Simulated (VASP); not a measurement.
VASP runs on Sr$_{2}$H$_{3}$I (space group P-3m1) share one base input (PBEsol GGA, plane waves, VASP's PBE PAW potentials (set 64)) and change the settings named in each case.

POSCAR:
```
Sr2H3I
1
    4.2427300000     0.0000000000     0.0000000000
   -2.1213650000     3.6743120000     0.0000000000
    0.0000000000     0.0000000000     7.6827500000
Sr H I
2 3 1
Direct
  0.6666670000   0.3333330000   0.6786600000
  0.3333330000   0.6666670000   0.3213400000
  0.0000000000   0.0000000000   0.5000000000
  0.6666670000   0.3333330000   0.3572500000
  0.3333330000   0.6666670000   0.6427500000
  0.0000000000   0.0000000000   0.0000000000
```

### INCAR
```
SYSTEM = Sr2H3I
PREC = Accurate
ENCUT = 300
EDIFF = 1E-6
NELM = 100
ALGO = Normal
LREAL = .FALSE.
LASPH = .TRUE.
ISMEAR = -1
SIGMA = 0.02
GGA = PS
LMAXMIX = 4
LWAVE = .FALSE.
LCHARG = .FALSE.
ISIF = 2
```

File KPOINTS:
```
Automatic mesh
0
Gamma
6 6 3
0 0 0
```

POTCAR, in this order: Sr_sv H I (PBE.64 set). Program: vasp_std.

| change | E(σ→0) (eV/atom) | pressure (GPa) | largest force (eV/Å) |
|---|---|---|---|
| base run | -3.4338 | -2.17 | 0.021 |
| GGA removed, POTCAR Sr_sv H I (LDA.64 set) | -3.6288 | -3.65 | 0.037 |
| GGA_COMPAT = .FALSE., LNONCOLLINEAR = .TRUE., LSORBIT = .TRUE., MAGMOM = 0.0 0.0 0.0 0.0 0.0 0.0 0.0 0.0 0.0 0.0 0.0 0.0 0.0 0.0 0.0 0.0 0.0 0.0, program vasp_ncl | -3.4835 | -2.17 | (withheld) |
| KPOINTS 1×1×1 Γ-centred mesh | -2.5620 | 9.45 | 0.985 |

Fill in the missing entries.

- GGA_COMPAT = .FALSE., LNONCOLLINEAR = .TRUE., LSORBIT = .TRUE., MAGMOM = 0.0 0.0 0.0 0.0 0.0 0.0 0.0 0.0 0.0 0.0 0.0 0.0 0.0 0.0 0.0 0.0 0.0 0.0, program vasp_ncl, largest force (eV/Å): 0.018

Energies of different potentials or functionals have different zeros.  Unless said otherwise, spin-orbit coupling is left out, though it shifts the bands of the heavy elements here. At 300 eV the pressure can carry a Pulay error.

Left out are runs that ran out of time, are held back, or changed the cell or the kind of run, fixed moments of cells without a moment, rows past the twelfth, gaps on odd meshes, pressures of charged cells and columns that move by less than the noise.

The structure comes from a computed database's Sr2H3I entry; how it stands against other phases isn't given here. The cell was not relaxed at this level.
